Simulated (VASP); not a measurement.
# A slab model of Li(100), part 2 of 2

How does Li(100) behave as a surface?

VASP 6.6.1; LDA; plane waves and PAW (Li).

So far: Set-up; Vacuum level and density of states.

## Step 2: Vacuum level and density of states (continued)

Electrostatic potential energy in the ca plane at fractional y = 0.000, with atoms of Li within 0.2 Å of it. With pseudopotentials it is smooth inside the atoms' cores, unlike the true potential.

Ten even steps from '0' (-26 eV) to '9' (2 eV), each cell a mean:
```
30038999972015899985102799998300378999999999
75578999986568999998656899998755789999999999
88899999999889999999889999999988899999999999
99999999999999999999999999999999999999999999
99999999999999999999999999999999999999999999
99999999999999999999999999999999999999999999
87789999998788999998878999999877889999999999
52258999984236899986324899998522589999999999
20027999961004899984001699997200278999999999
```
Columns run along c (16.0 Å, from fractional 0.30 to 0.86 of the cell; values clipped at the 3rd and 97th percentile), rows up along a (3.5 Å). Atoms in or near the plane, at fractional coordinates: Li at (0.32, 0.00), Li at (0.44, 0.00), Li at (0.56, 0.00), Li at (0.68, 0.00).

Valence density in the ca plane at fractional y = 0.000, with atoms of Li within 0.2 Å of it. It is the smooth field of the valence electrons, not physical close to the nuclei.

Ten even steps from '0' (0.000 e/Å³) to '9' (0.054 e/Å³), each cell a mean:
```
23358999875346899986435789998533222100000000
34679999987667899987667899999764332100000000
56899999998889999999888999999986532100000000
57899999999999999999999999999987532100000000
57899999999999999999999999999987532100000000
57899999999999999999999999999987532100000000
45789999988778999998778899999875432100000000
34469999876557899987556789999644322100000000
23248999864336899986334689998423221100000000
```
Columns run along c (16.0 Å, from fractional 0.30 to 0.86 of the cell), rows up along a (3.5 Å). Atoms in or near the plane, at fractional coordinates: Li at (0.32, 0.00), Li at (0.44, 0.00), Li at (0.56, 0.00), Li at (0.68, 0.00).

ELF in the ca plane at fractional y = 0.000, with atoms of Li within 0.2 Å of it. It is the smooth field of the valence electrons, not physical close to the nuclei.

Ten even steps from '0' (0.00) to '9' (0.79), each cell a mean:
```
00014787520001577741000267874000001111000000
21247887642114678763112577887421233211000000
67788887765556788776556677888877665321000000
99999887777778888888777777889999876421000000
99999887778888888888888777889999986431000000
88999887777677788877767777889998875421000000
44468887753235778765323677888644444321000000
00025887630002578752000367875100012211000000
00004787510001477740000267873000001111000000
```
Columns run along c (16.0 Å, from fractional 0.30 to 0.86 of the cell), rows up along a (3.5 Å). Atoms in or near the plane, at fractional coordinates: Li at (0.32, 0.00), Li at (0.44, 0.00), Li at (0.56, 0.00), Li at (0.68, 0.00).

The map of layer states is cut here 0.5 eV above the Fermi level, so it leaves out the states above that.

The vacuum level lies 3.12 eV above the Fermi level at the upper face; both faces agree, as the slab has next to no dipole.

The program found no field-free point at its default tolerance, but its printed level agrees with the flat part of the planar average.

On this mesh the fine structure of the density of states is sampling noise, and high empty states may be cut by the number of bands.

## Step 3: Putting the energies together

This step: slab, LDA; plane waves and PAW (VASP 6.6.1).

This step runs nothing: it gathers the runs above.

## Step 4: Slab, bad settings

This step: LDA; plane waves and PAW (Li) (VASP 6.6.1).

As a lesson, the run is repeated with a fault in its input.

Contents of INCAR:

```
SYSTEM = Li
PREC = Normal
ENCUT = 300
EDIFF = 1E-06
NELM = 54
ISMEAR = -1
SIGMA = 0.1
LREAL = .FALSE.
ALGO = Damped
GGA = CA
NBANDS = 10
LORBIT = 11
LWAVE = .FALSE.
LCHARG = .FALSE.
KPAR = 2
IDIPOL = 3
LDIPOL = .TRUE.
DIPOL = 0.5 0.5 0.5
LVHAR = .TRUE.
LVACPOTAV = .TRUE.
TIME = 8
```

Contents of POSCAR:

```
Li
1.0
    3.4900000000      0.0000000000      0.0000000000
    0.0000000000      3.4900000000      0.0000000000
    0.0000000000      0.0000000000     28.4700000000
Li
7
Direct
    0.0000000000      0.0000000000      0.3161222339
    0.5000000000      0.5000000000      0.3774148226
    0.0000000000      0.0000000000      0.4387074113
    0.5000000000      0.5000000000      0.5000000000
    0.0000000000      0.0000000000      0.5612925887
    0.5000000000      0.5000000000      0.6225851774
    0.0000000000      0.0000000000      0.6838777661
```

Contents of KPOINTS:

```
Automatic mesh
0
Gamma
12 12 1
0 0 0
```

The projector-augmented-wave data sets are Li (LDA family, release 64).

On the command line:

```bash
mpirun -np 2 vasp_std
```

The program printed:

```text
[banner, memory and clock lines left out]
running    2 mpi-ranks, on    1 nodes
[...]
LDA part: xc-table for (Slater(with rela. corr.)+CA(PZ))
 , standard interpolation
 POSCAR, INCAR and KPOINTS ok, starting setup
[...]
entering main loop
       N       E                     dE             d eps       ncg     rms           ort
DAV:   1     0.125728546999E+02    0.12573E+02   -0.99064E+02   280   0.276E+02
DAV:   2    -0.850362261108E+01   -0.21076E+02   -0.20007E+02   280   0.709E+01
DAV:   3    -0.127283484918E+02   -0.42247E+01   -0.40823E+01   280   0.319E+01
DAV:   4    -0.140356576612E+02   -0.13073E+01   -0.12460E+01   280   0.170E+01
[...]
DMP:  18     0.112378983726E+04    0.80264E+03   -0.60711E+05   280   0.754E+04  -0.158E+03
DMP:  19     0.186063571015E+03   -0.93773E+03   -0.22909E+05   280   0.283E+04  -0.107E+03
DMP:  20     0.135878118768E+04    0.11727E+04   -0.13484E+05   280   0.166E+04  -0.730E+02
|                                                                             |
|     EEEEEEE  RRRRRR   RRRRRR   OOOOOOO  RRRRRR      ###     ###     ###     |
|     E        R     R  R     R  O     O  R     R     ###     ###     ###     |
|     E        R     R  R     R  O     O  R     R     ###     ###     ###     |
|     EEEEE    RRRRRR   RRRRRR   O     O  RRRRRR       #       #       #      |
|     E        R   R    R   R    O     O  R   R                               |
|     E        R    R   R    R   O     O  R    R      ###     ###     ###     |
|     EEEEEEE  R     R  R     R  OOOOOOO  R     R     ###     ###     ###     |
|                                                                             |
|     ERROR in diagonalization PDSYEVX/ PZHEEVX: IFAIL= 8                     |
|                                                                             |
|       ---->  I REFUSE TO CONTINUE WITH THIS SICK JOB ... BYE!!! <----       |
|                                                                             |

1
1
```

The job ended after 9 s (2 MPI ranks of Intel Xeon Platinum 8488C (Sapphire Rapids), shared host).

The run ended with an error.

VASP's message: “ERROR in diagonalization PDSYEVX/ PZHEEVX: IFAIL= 8”. No number of this run is used.

The fault in the input: damping step far too long (ALGO = "Damped" and TIME = 8.0). Lower TIME to 0.4 or under.

## Step 5: Outcome

| Item | Value |
| --- | --- |
| work function of the clean slab | 3.12 eV |

The work function is 3.12 eV at both faces. No atom was relaxed. The cell in the plane was kept as given and was not relaxed here.

[Lines on the potential files, build, host, timing and source positions are cut from VASP's logs without a mark.]

[Logs are printed without paths, hosts, clocks, repeated set-up lines and the standing remarks that a program may print on its own settings, such as how far it seeks lower states.]

[Hosts, paths, dates, database ids (printed as entryN), source tags and the programs' standing remarks are cut or masked in the printed files.]

[Runs that stopped without an error message from VASP are left out.]

[In band tables of VASP the shares of atoms and orbitals are scaled to a sum of 1 inside the atoms' spheres.]
